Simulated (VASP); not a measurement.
Data:

```
CELL_PARAMETERS angstrom
      0.00000     2.20102     2.20102
      2.20102     0.00000     2.20102
      2.20102     2.20102     0.00000
ATOMIC_POSITIONS crystal
  Nb 0.00000 0.00000 0.00000
  N  0.50000 0.50000 0.50000
```

Level of theory: SCAN meta-GGA, VASP's PBE PAW potentials (set 64) (plane waves; VASP). Run with 520 eV cut-off, 16×16×16 Γ-centred mesh, tetrahedra with Blöchl corrections, potentials Nb_sv N.

Task: Give the energies of bands 6 to 12 at the high-symmetry points, in eV from the Fermi level.

Result: 
```tsv
band	Γ	X	U	L	W
6	-3.59	-6.10	-7.13	-9.52	-7.00
7	-3.59	-5.16	-6.32	-7.38	-6.34
8	-3.59	-4.29	-5.93	-7.38	-6.34
9	-2.05	-4.29	-1.96	1.52	-0.11
10	-2.05	1.75	2.03	1.52	-0.11
11	-2.05	2.83	2.22	2.06	2.84
12	-0.03	2.83	4.25	4.78	3.59
```

It has no gap at this level: it comes out as a metal or semimetal.

The compound is NbN in the rock salt structure, the cubic δ form, which competes with hexagonal ones. It was relaxed first.
